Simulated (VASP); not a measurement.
Consider the following.

```xyz
16
Lattice="5.4685 0.0000 0.0000 0.0000 3.8668 0.0000 0.0000 0.0000 30.5710" Properties=species:S:1:pos:R:3 pbc="T T T"
Si     0.6836     0.0000    22.0525
Si     2.0507     1.9334    22.0525
Si     3.4178     1.9334    20.1191
Si     4.7850     0.0000    20.1191
Si     0.6836     0.0000    18.1856
Si     2.0507     1.9334    18.1856
Si     3.4178     1.9334    16.2522
Si     4.7850     0.0000    16.2522
Si     0.6836     0.0000    14.3188
Si     2.0507     1.9334    14.3188
Si     3.4178     1.9334    12.3854
Si     4.7850     0.0000    12.3854
Si     0.6836     0.0000    10.4520
Si     2.0507     1.9334    10.4520
Si     3.4178     1.9334     8.5186
Si     4.7850     0.0000     8.5186
```

Method: PBE GGA, VASP's PBE PAW potentials (set 64) (plane waves; VASP 6.6.1). Settings: PREC = Normal, EDIFF = 1E-5, 400 eV cut-off, 5×7×1 Γ-centred mesh, first-order Methfessel-Paxton smearing of 0.10 eV, potentials Si.

**Question.** The ions are relaxed. What does this cell relax into?

**Answer.** 
```xyz
16
Lattice="5.4685 0.0000 0.0000 0.0000 3.8668 0.0000 0.0000 0.0000 30.5710" Properties=species:S:1:pos:R:3 pbc="T T T"
Si     0.7788     0.0000    21.8258
Si     1.9554     1.9334    21.8258
Si     3.4603     1.9334    20.0948
Si     4.7425     0.0000    20.0948
Si     0.6888     0.0000    18.1904
Si     2.0455     1.9334    18.1904
Si     3.4181     1.9334    16.2531
Si     4.7847     0.0000    16.2531
Si     0.6838     0.0000    14.3179
Si     2.0505     1.9334    14.3179
Si     3.4230     1.9334    12.3806
Si     4.7798     0.0000    12.3806
Si     0.7260     3.8668    10.4762
Si     2.0083     1.9334    10.4762
Si     3.5131     1.9334     8.7453
Si     4.6897     0.0000     8.7453
```

**Question.** How much energy does the relaxation gain?

**Answer.** The energy (σ→0) changes by -15.6 meV/atom, in 17 ionic steps.

The cell is a thin slab with vacuum, built from Si (diamond): (110) face.
